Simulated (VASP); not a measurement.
MgSe (rock salt), at 0.96 of the tabulated volume:

```xyz
2
Lattice="0.0000 2.6931 2.6931 2.6931 0.0000 2.6931 2.6931 2.6931 0.0000" Properties=species:S:1:pos:R:3 pbc="T T T"
Mg     0.0000     0.0000     0.0000
Se     2.6931     2.6931     2.6931
```

The lowest empty band near X, direction across the valley's axis, from PBE with spin-orbit coupling in VASP (PAW); its two spin partners are averaged. The gap over the points computed is 1.72 eV, and the next band on that side lies 1.99 eV away at the edge.

Numerical set-up: 400 eV cut-off, 10×10×10 Γ-centred mesh, Gaussian smearing of 0.050 eV, potentials Mg Se.

```tsv
distance from the edge in k (1/Å)	distance in energy (meV)
0.018	5.2
0.025	10.1
0.035	19.7
0.050	40.0
0.070	78.0
```

Problem. Fit E(1 + αE) = ħ²k²/2m* (ħ²/2m0 = 3.810 eV Å²) and predict the row at 0.095 1/Å.

Solution. The rows fix α only weakly, so a plain parabola (α = 0) is tried first: the electron mass is m* = 0.239 m0, and so 143.9 meV. The run gave 142.1 meV, -1.8 meV from the fit. That is far more than the 0.1 meV the levels carry: the band rises more slowly than a parabola, so α is positive and leaving it out overshoots.

Left out are points under 3 meV from the edge, since the levels carry 0.1 meV, and points farther than half the way to the next band.

The compound is MgSe in the rock salt structure. The cell was not relaxed at this level.
